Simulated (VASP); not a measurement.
Level of theory: LDA (Ceperley-Alder, Perdew-Zunger), VASP's LDA PAW potentials (set 64) (plane waves; VASP).

VASP input:

### POSCAR
```
Ni3Al
3.4794190
  0.9999999449   0.0000000000   0.0000000000
  0.0000000000   0.9999999449   0.0000000000
  0.0000000000   0.0000000000   0.9999999449
Al Ni
1 3
Cartesian
  0.0000000000   0.0000000000   0.0000000000
  0.0000000000   0.4999999725   0.4999999725
  0.4999999725   0.0000000000   0.4999999725
  0.4999999725   0.4999999725   0.0000000000
```

INCAR:
```
! general
SYSTEM   =  Ni3Al
PREC     =  Accurate
ENCUT    =  400   ! plane-wave cut-off (eV)
LREAL    =  F   ! projection in real space or not
LASPH    =  T   ! aspherical one-centre terms

! electronic loop
EDIFF    =  1E-7
NELM     =  100   ! most electronic steps
ALGO     =  Normal   ! blocked Davidson
LMAXMIX  =  4   ! l cut-off of mixed one-centre charges

! smearing
ISMEAR   =  -5

! spin
ISPIN    =  2   ! spin-polarised
MAGMOM   =  -0.0 0.2 0.2 0.2

! ions
ISIF     =  2

! output
LWAVE    =  F
LCHARG   =  T
LORBIT   =  11   ! lm-projected
NEDOS    =  601   ! DOS grid

! other
LEFG     =  T
```

### KPOINTS
```
Automatic mesh
0
Gamma
10 10 10
0 0 0
```

POTCAR, in this order: Al Ni (LDA.64 set). Program: vasp_std.

The resulting files:

File OUTCAR:
```
 ion  position               nearest neighbor table
   1  0.000  0.000  0.000-   2 2.46   3 2.46   4 2.46   2 2.46   3 2.46   2 2.46   4 2.46   2 2.46
                             3 2.46   4 2.46   3 2.46   4 2.46
   2  0.000  0.500  0.500-   1 2.46   3 2.46   4 2.46   1 2.46   4 2.46   1 2.46   3 2.46   1 2.46
                             3 2.46   4 2.46   4 2.46   3 2.46
   3  0.500  0.000  0.500-   1 2.46   2 2.46   4 2.46   1 2.46   4 2.46   2 2.46   4 2.46   4 2.46
                             1 2.46   2 2.46   1 2.46   2 2.46
   4  0.500  0.500  0.000-   1 2.46   2 2.46   3 2.46   2 2.46   3 2.46   1 2.46   3 2.46   3 2.46
                             1 2.46   2 2.46   2 2.46   1 2.46
  LATTYP: Found a simple cubic cell.
 ALAT       =     3.4794188083
 Subroutine PRICEL returns:
 Original cell was already a primitive cell.
 Subroutine GETGRP returns: Found 48 space group operations
The static configuration has the point symmetry O_h .
The dynamic configuration has the point symmetry O_h .
The overall configuration has the point symmetry O_h .
 Subroutine INISYM returns: Found 48 space group operations
 Subroutine IBZKPT returns following result:
 Found     56 irreducible k-points:

 Following reciprocal coordinates:
            Coordinates               Weight
  0.000000  0.000000  0.000000      1.000000
  0.100000  0.000000  0.000000      6.000000
  0.200000  0.000000  0.000000      6.000000
  0.300000  0.000000  0.000000      6.000000
  0.400000  0.000000  0.000000      6.000000
  0.500000  0.000000  0.000000      3.000000
  0.100000  0.100000  0.000000     12.000000
  0.200000  0.100000  0.000000     24.000000
  0.300000  0.100000  0.000000     24.000000
  0.400000  0.100000  0.000000     24.000000
  0.500000  0.100000  0.000000     12.000000
  0.200000  0.200000  0.000000     12.000000
  0.300000  0.200000  0.000000     24.000000
  0.400000  0.200000  0.000000     24.000000
  0.500000  0.200000  0.000000     12.000000
  0.300000  0.300000  0.000000     12.000000
  0.400000  0.300000  0.000000     24.000000
...
```

OSZICAR:
```
       N       E                     dE             d eps       ncg     rms          rms(c)
DAV:   1     0.171331262040E+03    0.17133E+03   -0.12341E+04  4520   0.177E+03
DAV:   2    -0.207852088860E+02   -0.19212E+03   -0.18526E+03  4492   0.347E+02
DAV:   3    -0.300873244960E+02   -0.93021E+01   -0.85857E+01  4860   0.103E+02
DAV:   4    -0.302952930432E+02   -0.20797E+00   -0.20675E+00  5068   0.141E+01
DAV:   5    -0.303015279693E+02   -0.62349E-02   -0.62383E-02  5392   0.230E+00    0.206E+01
DAV:   6    -0.307065778160E+02   -0.40505E+00   -0.73651E+01  5024   0.144E+02    0.198E+01
DAV:   7    -0.259115849480E+02    0.47950E+01   -0.20651E+01  4916   0.766E+01    0.279E+00
DAV:   8    -0.258653627308E+02    0.46222E-01   -0.45795E-01  4844   0.591E+00    0.148E+00
DAV:   9    -0.258363223552E+02    0.29040E-01   -0.44455E-02  6052   0.300E+00    0.269E-01
DAV:  10    -0.258351255132E+02    0.11968E-02   -0.14088E-03  4900   0.412E-01    0.159E-01
DAV:  11    -0.258347829737E+02    0.34254E-03   -0.16825E-04  5796   0.143E-01    0.786E-02
DAV:  12    -0.258347632933E+02    0.19680E-04   -0.48008E-05  5832   0.850E-02    0.427E-02
DAV:  13    -0.258347622280E+02    0.10653E-05   -0.38691E-06  5172   0.273E-02    0.294E-02
DAV:  14    -0.258347599705E+02    0.22575E-05   -0.20643E-05  5548   0.664E-02    0.243E-02
DAV:  15    -0.258347602965E+02   -0.32605E-06   -0.10869E-06  4612   0.131E-02    0.245E-02
DAV:  16    -0.258347587272E+02    0.15693E-05   -0.29827E-07  3908   0.961E-03    0.237E-02
DAV:  17    -0.258347427516E+02    0.15976E-04   -0.54423E-06  5288   0.405E-02    0.225E-02
DAV:  18    -0.258347161716E+02    0.26580E-04   -0.21662E-05  5220   0.781E-02    0.245E-02
DAV:  19    -0.258347099575E+02    0.62140E-05   -0.33466E-06  5404   0.248E-02    0.240E-02
DAV:  20    -0.258347111314E+02   -0.11738E-05   -0.22110E-07  3248   0.750E-03    0.244E-02
DAV:  21    -0.258347108654E+02    0.26601E-06   -0.13058E-08  2376   0.175E-03    0.243E-02
DAV:  22    -0.258347121069E+02   -0.12416E-05   -0.56692E-08  2368   0.461E-03    0.244E-02
DAV:  23    -0.258346880996E+02    0.24007E-04   -0.32263E-05  5076   0.985E-02    0.171E-02
DAV:  24    -0.258346768919E+02    0.11208E-04   -0.42979E-05  5336   0.104E-01    0.107E-02
DAV:  25    -0.258346768345E+02    0.57421E-07   -0.41143E-06  5400   0.249E-02    0.748E-03
DAV:  26    -0.258346785245E+02   -0.16900E-05   -0.18571E-05  5324   0.723E-02    0.710E-03
DAV:  27    -0.258346760731E+02    0.24515E-05   -0.10837E-05  5196   0.602E-02    0.236E-03
DAV:  28    -0.258346771215E+02   -0.10484E-05   -0.23336E-06  5092   0.290E-02    0.407E-03
DAV:  29    -0.258346763859E+02    0.73553E-06   -0.50946E-06  5160   0.401E-02    0.175E-03
DAV:  30    -0.258346765849E+02   -0.19898E-06   -0.19341E-07  3016   0.690E-03    0.321E-04
DAV:  31    -0.258346765947E+02   -0.97989E-08   -0.17096E-08  2344   0.181E-03
   1 F= -.25834677E+02 E0= -.25834677E+02  d E =0.000000E+00  mag=     0.0003
```

**OUTCAR**
```
------------------------ aborting loop because EDIFF is reached ----------------------------------------
  FORCE on cell =-STRESS in cart. coord.  units (eV):
  Direction    XX          YY          ZZ          XY          YZ          ZX
  --------------------------------------------------------------------------------------
  Total       -0.0622863     -0.0622863     -0.0622863     -0.0000000      0.0000000      0.0000000
  in kB       -2.3690992     -2.3690992     -2.3690992     -0.0000000      0.0000000      0.0000000
  external PRESSURE =      -2.3690992 kB  Pullay stress =       0.0000000 kB
  volume of cell :       42.12
      direct lattice vectors                 reciprocal lattice vectors
     3.479418808  0.000000000  0.000000000     0.287404321  0.000000000  0.000000000
     0.000000000  3.479418808  0.000000000     0.000000000  0.287404321  0.000000000
     0.000000000  0.000000000  3.479418808     0.000000000  0.000000000  0.287404321
 POSITION                                       TOTAL-FORCE (eV/Angst)
 -----------------------------------------------------------------------------------
      0.00000      0.00000      0.00000         0.000000      0.000000      0.000000
      0.00000      1.73971      1.73971         0.000000      0.000000      0.000000
      1.73971      0.00000      1.73971         0.000000      0.000000      0.000000
      1.73971      1.73971      0.00000         0.000000      0.000000      0.000000
 -----------------------------------------------------------------------------------
    total drift:                                0.000000     -0.000000     -0.000000
  FREE ENERGIE OF THE ION-ELECTRON SYSTEM (eV)
  ---------------------------------------------------
  free  energy   TOTEN  =       -25.8346765947 eV

  energy  without entropy=      -25.8346765947  energy(sigma->0) =      -25.83467659

 total charge

# of ion       s       p       d       tot
------------------------------------------
    1        0.419   0.425   0.000   0.844
    2        0.527   0.578   8.431   9.536
    3        0.527   0.578   8.431   9.536
    4        0.527   0.578   8.431   9.536
--------------------------------------------------
tot          2.000   2.160  25.292  29.452

 magnetization (x)

# of ion       s       p       d       tot
------------------------------------------
    1        0.000  -0.000   0.000  -0.000
    2       -0.000  -0.000   0.000   0.000
    3       -0.000  -0.000   0.000   0.000
    4       -0.000  -0.000   0.000   0.000
--------------------------------------------------
tot         -0.000  -0.000   0.000   0.000

 Electric field gradients after diagonalization (V/A^2)
 (convention: |V_zz| > |V_xx| > |V_yy|)
----------------------------------------------------------------------
 ion       V_xx      V_yy      V_zz     asymmetry (V_yy - V_xx)/ V_zz
----------------------------------------------------------------------
   1      -0.000     0.000     0.000       0.231
   2       6.309     6.309   -12.617       0.000
   3       6.309     6.309   -12.617       0.000
   4       6.309     6.309   -12.617       0.000
```
(Selected blocks of OUTCAR.)

For a metal the tetrahedron method with Blöchl corrections gives inexact stress and forces.

The compound is Ni3Al in the L1_2 structure. It was relaxed first, which changed the volume by -7 %.
